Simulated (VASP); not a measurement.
# LiCoI3 (P4/mmm) in VASP: single point with LDA+U

Aim: the single point of LiCoI3 with LDA+U.

Program: VASP 6.6.1. These are calculated values, not measurements. Logs are shortened: lines on timing, memory, paths and dates and some standing lists are left out, and cuts for length are marked.

## 1. The cell of the first run

The structure is tetragonal, space group P4/mmm (No. 123). The conventional cell has a = 5.280 Å, b = 5.280 Å, c = 5.068 Å, α = 90.00°, β = 90.00°, γ = 90.00°. Within 4.8 Å of Li (site symmetry 4/mmm) lie 12 I at 3.66 to 3.73 Å and 8 Co at 4.51 Å. Within 3.3 Å of Co (site symmetry 4/mmm) lie 6 I at 2.53 to 2.64 Å. I (site symmetry 4/mmm) has 2 Co at 2.53 Å within 3.3 Å. I (site symmetry mmm) has 2 Co at 2.64 Å within 3.5 Å.

## 2. Single point, LDA+U, collinear spin

File INCAR:

```
SYSTEM = LiCoI3
PREC = Accurate ; ENCUT = 520
EDIFF = 1E-6 ; ISMEAR = -1
SIGMA = 0.05 ; LREAL = .FALSE.
LASPH = .TRUE. ; NELM = 150
ALGO = Normal ; ISIF = 2
LWAVE = .FALSE. ; LCHARG = .TRUE.
ISPIN = 2 ; MAGMOM = 0 1.58 -0.04 -0.05 -0.05
LORBIT = 11 ; LMAXMIX = 4
LDAU = .TRUE. ; LDAUTYPE = 2
LDAUL = -1 2 -1 ; LDAUU = 0 3.5 0
LDAUJ = 0 0 0 ; LDAUPRINT = 1
GGA = CA ; LELF = .TRUE.
LVHAR = .TRUE. ; NBANDS = 28
```

File KPOINTS:

```
regular mesh
0
G
  6 6 6
  0 0 0
```

File POSCAR:

```
LiCoI3
1.0
    5.2803031100      0.0000000000      0.0000000000
    0.0000000000      5.2803031100      0.0000000000
    0.0000000000      0.0000000000      5.0679533100
Li Co I
1 1 3
Direct
    0.5000000000      0.5000000000      0.5000000000
    0.0000000000      0.0000000000      0.0000000000
    0.0000000000      0.0000000000      0.5000000000
    0.0000000000      0.5000000000      0.0000000000
    0.5000000000      0.0000000000      0.0000000000
```

Potentials or basis: VASP PAW LDA potentials, release 64 (Li_sv, Co, I).

On the command line:

```
cat potpaw_LDA.64/Li_sv/POTCAR potpaw_LDA.64/Co/POTCAR potpaw_LDA.64/I/POTCAR > POTCAR
mpirun -np 1 vasp_std > vasp.out
```

OUTCAR:

```text
SYSTEM = LiCoI3
   PREC = Accurate
   ENCUT = 520
   EDIFF = 1E-6
   ISMEAR = -1
   LREAL = .FALSE.
   LASPH = .TRUE.
   NELM = 150
   ISIF = 2
   ISPIN = 2
   LORBIT = 11
   GGA = CA

 ion  position               nearest neighbor table
   1  0.500  0.500  0.500-
   2  0.000  0.000  0.000-   3 2.53   3 2.53   5 2.64   4 2.64   4 2.64   5 2.64
   3  0.000  0.000  0.500-   2 2.53   2 2.53
   4  0.000  0.500  0.000-   2 2.64   2 2.64
   5  0.500  0.000  0.000-   2 2.64   2 2.64

  LATTYP: Found a simple tetragonal cell.
 ALAT       =     5.2803031100
 C/A-ratio  =     0.9597845435

  Lattice vectors:

 A1 = (   5.2803031100,   0.0000000000,   0.0000000000)
 A2 = (   0.0000000000,   5.2803031100,   0.0000000000)
 A3 = (   0.0000000000,   0.0000000000,   5.0679533100)

Analysis of symmetry for initial positions (statically):
=====================================================================
 Subroutine PRICEL returns:
 Original cell was already a primitive cell.

 Routine SETGRP: Setting up the symmetry group for a
 simple tetragonal supercell.

 Subroutine GETGRP returns: Found 16 space group operations
 (whereof 16 operations were pure point group operations)
 out of a pool of 16 trial point group operations.

The static configuration has the point symmetry D_4h.

Analysis of symmetry for dynamics (positions and initial velocities):
=====================================================================
 Subroutine PRICEL returns:
 Original cell was already a primitive cell.

 Routine SETGRP: Setting up the symmetry group for a
 simple tetragonal supercell.

 Subroutine GETGRP returns: Found 16 space group operations
 (whereof 16 operations were pure point group operations)
 out of a pool of 16 trial point group operations.

The dynamic configuration has the point symmetry D_4h.

Analysis of structural, dynamic, and magnetic symmetry:
=====================================================================
 Subroutine PRICEL returns:
 Original cell was already a primitive cell.

 Routine SETGRP: Setting up the symmetry group for a
 simple tetragonal supercell.

 Subroutine GETGRP returns: Found 16 space group operations
 (whereof 16 operations were pure point group operations)
 out of a pool of 16 trial point group operations.

The overall configuration has the point symmetry D_4h.

 Subroutine INISYM returns: Found 16 space group operations
 (whereof 16 operations are pure point group operations),
 and found     1 'primitive' translations

----------------------------------------------------------------------------------------

                                     Primitive cell

  volume of cell :     141.3027

  direct lattice vectors                    reciprocal lattice vectors
     5.280303110  0.000000000  0.000000000     0.189383067  0.000000000  0.000000000
     0.000000000  5.280303110  0.000000000     0.000000000  0.189383067  0.000000000
     0.000000000  0.000000000  5.067953310     0.000000000  0.000000000  0.197318313

  length of vectors
     5.280303110  5.280303110  5.067953310     0.189383067  0.189383067  0.197318313

  position of ions in fractional coordinates (direct lattice)
     0.500000000  0.500000000  0.500000000
     0.000000000  0.000000000  0.000000000
     0.000000000  0.000000000  0.500000000
     0.000000000  0.500000000  0.000000000
     0.500000000  0.000000000  0.000000000

  ion indices of the primitive-cell ions
   primitive index   ion index
                 1           1
                 2           2
                 3           3
                 4           4
                 5           5
[... 81 lines left out ...]
   TEBEG  =    0.0;   TEEND  =   0.0 temperature during run
   PSTRESS=    0.0 pullay stress
   NELECT =      33.0000    total number of electrons
   NUPDOWN=      -1.0000    fix difference up-down
   EMIN   =  10.00;   EMAX   =-10.00  energy-range for DOS
   EFERMI =   0.00;   METHOD = LEGACY
   ISMEAR =    -1;   SIGMA  =   0.05  broadening in eV -4-tet -1-fermi 0-gaus
   EFERMI_NEDOS =   21; number of points for ismear=-14 and -15
   IALGO  =     38    algorithm
   IMIX   =      4    mixing-type and parameters
     AMIX     =   0.40;   BMIX     =  1.00
     AMIX_MAG =   1.60;   BMIX_MAG =  1.00
  volume/ion in A,a.u.               =      28.26       190.71
  Fermi-wavevector in a.u.,A,eV,Ry     =   1.008160  1.905146 13.828773  1.016386
  Thomas-Fermi vector in A             =   2.141009
   LORBIT       =     11    0 simple, 1 ext, 2 COOP (PROOUT), +10 PAW based schemes
 LDA+U is selected, type is set to LDAUTYPE =  2
   angular momentum for each species LDAUL =    -1    2   -1
   U (eV)           for each species LDAUU =   0.0  3.5  0.0
   J (eV)           for each species LDAUJ =   0.0  0.0  0.0
   GGA     = CA    functional components
   LHFCALC =     F    Hartree Fock is set to
   AEXX    =    0.0000 exact exchange contribution
   IVDW    =     0    specifies the selected vdW correction
   LEPSILON=     F    determine dielectric tensor
   LRPA    =     F    only Hartree local field effects (RPA)
 spin polarized calculation
  energy-cutoff  :      520.00
  volume of cell :      141.30
 maximum number of plane-waves:      3828
 NGX is ok and might be reduce to    40
   NGX = 19   NGY = 19   NGZ = 19

atom =   2  type =  2  l = 2

 onsite density matrix

spin component  1

  0.9359  0.0000  0.0000  0.0000 -0.0000
  0.0000  0.9357 -0.0000  0.0000  0.0000
  0.0000 -0.0000  0.8326 -0.0000  0.0000
  0.0000  0.0000 -0.0000  0.9357  0.0000
 -0.0000  0.0000  0.0000  0.0000  0.8425

spin component  2

  0.9249  0.0000 -0.0000  0.0000  0.0000
  0.0000  0.9217 -0.0000 -0.0000  0.0000
 -0.0000 -0.0000  0.1726  0.0000 -0.0000
  0.0000 -0.0000  0.0000  0.9217  0.0000
  0.0000  0.0000 -0.0000  0.0000  0.1431

 occupancies and eigenvectors

  o =  0.1431  v =  0.0000  0.0000  0.0000  0.0000  0.0000  0.0000  0.0000 -0.0000  0.0000  1.0000      0.0000  0.0000  0.0000  0.0000  0.0000  0.0000  0.0000  0.0000  0.0000  0.0000
  o =  0.1726  v =  0.0000  0.0000  0.0000  0.0000  0.0000  0.0000  0.0000 -1.0000 -0.0000 -0.0000      0.0000  0.0000  0.0000  0.0000  0.0000  0.0000  0.0000  0.0000  0.0000  0.0000
  o =  0.8326  v =  0.0000 -0.0000 -1.0000 -0.0000  0.0000  0.0000  0.0000  0.0000  0.0000  0.0000      0.0000  0.0000  0.0000  0.0000  0.0000  0.0000  0.0000  0.0000  0.0000  0.0000
  o =  0.8425  v =  0.0000 -0.0000  0.0000 -0.0000  1.0000  0.0000  0.0000  0.0000  0.0000  0.0000      0.0000  0.0000  0.0000  0.0000  0.0000  0.0000  0.0000  0.0000  0.0000  0.0000
  o =  0.9217  v =  0.0000  0.0000  0.0000  0.0000  0.0000  0.0000  0.0007 -0.0000  1.0000 -0.0000      0.0000  0.0000  0.0000  0.0000  0.0000  0.0000  0.0000  0.0000  0.0000  0.0000
  o =  0.9217  v =  0.0000  0.0000  0.0000  0.0000  0.0000  0.0000  1.0000  0.0000 -0.0007 -0.0000      0.0000  0.0000  0.0000  0.0000  0.0000  0.0000  0.0000  0.0000  0.0000  0.0000
  o =  0.9249  v =  0.0000  0.0000  0.0000  0.0000  0.0000  1.0000  0.0000  0.0000  0.0000  0.0000      0.0000  0.0000  0.0000  0.0000  0.0000  0.0000  0.0000  0.0000  0.0000  0.0000
  o =  0.9357  v =  0.0000 -0.9999  0.0000 -0.0152 -0.0000  0.0000  0.0000  0.0000  0.0000  0.0000      0.0000  0.0000  0.0000  0.0000  0.0000  0.0000  0.0000  0.0000  0.0000  0.0000
  o =  0.9357  v =  0.0000 -0.0152 -0.0000  0.9999 -0.0000  0.0000  0.0000  0.0000  0.0000  0.0000      0.0000  0.0000  0.0000  0.0000  0.0000  0.0000  0.0000  0.0000  0.0000  0.0000
  o =  0.9359  v =  1.0000  0.0000  0.0000  0.0000  0.0000  0.0000  0.0000  0.0000  0.0000  0.0000      0.0000  0.0000  0.0000  0.0000  0.0000  0.0000  0.0000  0.0000  0.0000  0.0000

 number of electron      32.9999989 magnetization       1.2433308

 Free energy of the ion-electron system (eV)
  ---------------------------------------------------
  ext. energy  EPLUGINS =         0.00000000
  ---------------------------------------------------
  free energy    TOTEN  =       -14.92157319 eV

  energy without entropy =      -14.89988348  energy(sigma->0) =      -14.91072833

 E-fermi :   4.1811     XC(G=0):  -8.9896

 val. band max:        4.1791441178   @ k =   0.5000   0.1667   0.1667
 cond. band min:       4.1927214629   @ k =   0.5000   0.5000   0.0000
 fundamental gap:      0.0135773451
 Fermi energy:         4.1810523277

 spin component 1

 k-point     1 :       0.0000    0.0000    0.0000
  band No.  band energies     occupation
      1     -42.5545      1.00000
      2      -9.3601      1.00000
      3      -7.6969      1.00000
      4      -7.6908      1.00000
      5      -0.2929      1.00000
      6      -0.2929      1.00000
[... 1481 lines left out ...]
     27      12.4179      0.00000
     28      13.6456      0.00000

 [... further k-points ...]

------------------------ aborting loop because EDIFF is reached ----------------------------------------

  FORCE on cell =-STRESS in cart. coord.  units (eV):
  Direction    XX          YY          ZZ          XY          YZ          ZX
  --------------------------------------------------------------------------------------
  -------------------------------------------------------------------------------------
  Total        0.6841914      0.6841914      2.1772076      0.0000000      0.0000000     -0.0000000
  in kB        7.7577878      7.7577878     24.6865341      0.0000000      0.0000000     -0.0000000
  external PRESSURE =      13.4007033 kB  Pullay stress =       0.0000000 kB

 VOLUME and BASIS-vectors are now :
 -----------------------------------------------------------------------------
  energy-cutoff  :      520.00
  volume of cell :      141.30
      direct lattice vectors                 reciprocal lattice vectors
     5.280303110  0.000000000  0.000000000     0.189383067  0.000000000  0.000000000
     0.000000000  5.280303110  0.000000000     0.000000000  0.189383067  0.000000000
     0.000000000  0.000000000  5.067953310     0.000000000  0.000000000  0.197318313

 POSITION                                       TOTAL-FORCE (eV/Angst)
 -----------------------------------------------------------------------------------
      2.64015      2.64015      2.53398         0.000000      0.000000      0.000000
      0.00000      0.00000      0.00000         0.000000      0.000000      0.000000
      0.00000      0.00000      2.53398         0.000000      0.000000      0.000000
      0.00000      2.64015      0.00000         0.000000      0.000000      0.000000
      2.64015      0.00000      0.00000         0.000000      0.000000      0.000000
 -----------------------------------------------------------------------------------
    total drift:                                0.000000      0.000000     -0.000000

  FREE ENERGIE OF THE ION-ELECTRON SYSTEM (eV)
  ---------------------------------------------------
  free  energy   TOTEN  =       -14.9215731875 eV

  energy  without entropy=      -14.8998834801  energy(sigma->0) =      -14.91072833

 total charge

# of ion       s       p       d       tot
------------------------------------------
    1        1.989   0.014   0.000   2.002
    2        0.328   0.354   7.535   8.217
    3        1.519   2.787   0.037   4.343
    4        1.519   2.775   0.029   4.323
    5        1.519   2.775   0.029   4.323
--------------------------------------------------
tot          6.874   8.705   7.631  23.210

 magnetization (x)

# of ion       s       p       d       tot
------------------------------------------
    1       -0.000  -0.000   0.000  -0.000
    2        0.024   0.013   1.398   1.436
    3        0.005  -0.058   0.006  -0.046
    4        0.005  -0.062   0.005  -0.052
    5        0.005  -0.062   0.005  -0.052
--------------------------------------------------
tot          0.040  -0.169   1.414   1.285
```

Wall time 3.5 min (1 thread of Intel Xeon Platinum 8488C (Sapphire Rapids), shared host); peak memory 0.37 GiB.

What came out:

```yaml
Free_energy: -14.9216 eV
Net_moment: 1.24 μB per cell
Site_moments: Li -0.00; Co +1.44; I -0.05 μB
Valence_electrons_inside_the_program's_atomic_spheres: Li 2.00; Co 8.22; I 4.34, 4.32 (each value once)
```

Levels at points of the mesh, in eV from the Fermi level:
Spin up:
```csv
k point,band 15,band 16,band 17,band 18,band 19,band 20
"(0.00, 0.00, 0.00)",-1.27,-0.65,-0.56,-0.56,1.00,3.14
"(0.50, 0.00, 0.00)",-1.06,-1.03,-0.83,-0.68,3.28,3.78
"(0.50, 0.50, 0.00)",-0.96,-0.96,0.04,1.39,4.01,4.07
"(0.00, 0.00, 0.50)",-0.92,-0.92,-0.86,-0.86,3.35,4.13
"(0.50, 0.00, 0.50)",-0.97,-0.86,0.24,1.71,3.78,3.85
"(0.50, 0.50, 0.50)",0.27,0.27,1.44,1.77,1.87,5.07
```
Spin down:
```tsv
k point	band 13	band 14	band 15	band 16	band 17	band 18	band 19	band 20
(0.00, 0.00, 0.00)	-1.30	-0.66	-0.57	-0.57	1.12	1.59	1.72	3.28
(0.50, 0.00, 0.00)	-0.85	-0.69	-0.46	-0.46	1.64	1.73	3.58	3.80
(0.50, 0.50, 0.00)	-0.70	-0.42	-0.42	0.01	1.71	3.88	4.00	4.07
(0.00, 0.00, 0.50)	-0.88	-0.88	-0.32	-0.32	1.59	1.73	3.52	4.14
(0.50, 0.00, 0.50)	-0.72	-0.41	-0.27	0.23	1.72	3.77	3.84	4.05
(0.50, 0.50, 0.50)	-0.67	0.06	0.26	0.26	1.76	3.93	4.16	5.14
```

Eigenvalues of the final occupation matrices:
| site | spin | trace | eigenvalues |
| --- | --- | --- | --- |
| site 2 d | 1 | 4.48 | 0.83 0.84 0.94 0.94 0.94 |
| site 2 d | 2 | 3.08 | 0.14 0.17 0.92 0.92 0.92 |

Caveat: the cutoff is under 1.25 times the usual one of these potentials, so pressure, stress and relaxed cells hold a basis-set (Pulay) error; spin-orbit coupling is left out, which moves the levels of the heavy elements.
